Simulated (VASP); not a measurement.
Computed with LDA (Ceperley-Alder, Perdew-Zunger), VASP's LDA PAW potentials (set 64) (plane waves; VASP 6.6.1).

VASP input:

INCAR:
```
LREAL  =  .FALSE.
ALGO  =  Normal   ! blocked Davidson
SYSTEM  =  InPS4
ISMEAR  =  -1   ! Fermi-Dirac
LMAXMIX  =  4
PREC  =  Accurate
EDIFF  =  1E-6
SIGMA  =  0.05
ISIF  =  2   ! forces and stress, cell fixed
LWAVE  =  .FALSE.
LASPH  =  .TRUE.
NELM  =  100   ! most electronic steps
ENCUT  =  300   ! plane-wave cut-off (eV)
LCHARG  =  .FALSE.
```

**POSCAR**
```
InPS4
1
   -2.8635900000     2.8635900000     4.5397050000
    2.8635900000    -2.8635900000     4.5397050000
    2.8635900000     2.8635900000    -4.5397050000
In P S
1 1 4
Direct
  0.0000000000   0.0000000000   0.0000000000
  0.7500000000   0.2500000000   0.5000000000
  0.1013300000   0.5636400000   0.9268900000
  0.4363600000   0.3632500000   0.5376900000
  0.6367500000   0.1744400000   0.0731100000
  0.8255600000   0.8986700000   0.4623100000
```

### KPOINTS
```
Automatic mesh
0
Gamma
6 6 6
0 0 0
```

POTCAR, in this order: In_d P S (LDA.64 set). Program: vasp_std.

Output

**OSZICAR**
```
       N       E                     dE             d eps       ncg     rms          rms(c)
DAV:   1     0.270502524856E+03    0.27050E+03   -0.13662E+04  1824   0.106E+03
DAV:   2    -0.442406441115E+01   -0.27493E+03   -0.26946E+03  2206   0.293E+02
DAV:   3    -0.302933434870E+02   -0.25869E+02   -0.25754E+02  2311   0.102E+02
DAV:   4    -0.311348046044E+02   -0.84146E+00   -0.83956E+00  2432   0.220E+01
DAV:   5    -0.311724527009E+02   -0.37648E-01   -0.37637E-01  2773   0.376E+00    0.179E+01
DAV:   6    -0.302138330155E+02    0.95862E+00   -0.19678E+00  2799   0.247E+01    0.111E+01
DAV:   7    -0.301188267057E+02    0.95006E-01   -0.10219E+00  2998   0.862E+00    0.270E+00
DAV:   8    -0.301005234925E+02    0.18303E-01   -0.14873E-01  2774   0.440E+00    0.181E+00
DAV:   9    -0.301011789560E+02   -0.65546E-03   -0.11003E-02  2640   0.112E+00    0.705E-01
DAV:  10    -0.301003824982E+02    0.79646E-03   -0.21745E-03  2860   0.580E-01    0.235E-01
DAV:  11    -0.301004107043E+02   -0.28206E-04   -0.32187E-04  2560   0.108E-01    0.386E-02
DAV:  12    -0.301004038341E+02    0.68702E-05   -0.48190E-05  2815   0.473E-02    0.331E-02
DAV:  13    -0.301004044172E+02   -0.58317E-06   -0.30552E-06  2272   0.167E-02
   1 F= -.30100404E+02 E0= -.30100404E+02  d E =-.553950E-10
```

File OUTCAR:
```
------------------------ aborting loop because EDIFF is reached ----------------------------------------
  FORCE on cell =-STRESS in cart. coord.  units (eV):
  Direction    XX          YY          ZZ          XY          YZ          ZX
  --------------------------------------------------------------------------------------
  Total       -2.2131320     -2.2131320     -2.2891301      0.0000000      0.0000000      0.0000000
  in kB      -23.8126981    -23.8126981    -24.6304162      0.0000001      0.0000000      0.0000000
  external PRESSURE =     -24.0852708 kB  Pullay stress =       0.0000000 kB
  volume of cell :      148.91
      direct lattice vectors                 reciprocal lattice vectors
    -2.863590000  2.863590000  4.539705000     0.000000000  0.174606002  0.110139315
     2.863590000 -2.863590000  4.539705000     0.174606002  0.000000000  0.110139315
     2.863590000  2.863590000 -4.539705000     0.174606002  0.174606002  0.000000000
 POSITION                                       TOTAL-FORCE (eV/Angst)
 -----------------------------------------------------------------------------------
      0.00000      0.00000      0.00000        -0.000000      0.000000     -0.000000
      0.00000      2.86359      2.26985        -0.000000      0.000000     -0.000000
      3.97810      1.33037     -1.18904         0.055119     -0.020013      0.047492
      1.33037      1.74908      1.18904        -0.020013     -0.055119     -0.047492
     -1.11451      1.53322      3.35067        -0.055119      0.020013      0.047492
      1.53322      1.11451      5.72874         0.020013      0.055119     -0.047492
 -----------------------------------------------------------------------------------
    total drift:                                0.000002      0.000002      0.000002
  FREE ENERGIE OF THE ION-ELECTRON SYSTEM (eV)
  ---------------------------------------------------
  free  energy   TOTEN  =       -30.1004044172 eV

  energy  without entropy=      -30.1004044172  energy(sigma->0) =      -30.10040442
```
(Selected blocks of OUTCAR.)

At this cut-off the stress carries a Pulay error, which pulls relaxed volumes low.

The structure comes from a computed database's InPS4 entry (I-4); how it stands against other phases isn't given here. The cell was not relaxed at this level. The run is one of a series of settings (GGA removed, POTCAR In_d P S (LDA.64 set) against the base run), some of them coarse on purpose.
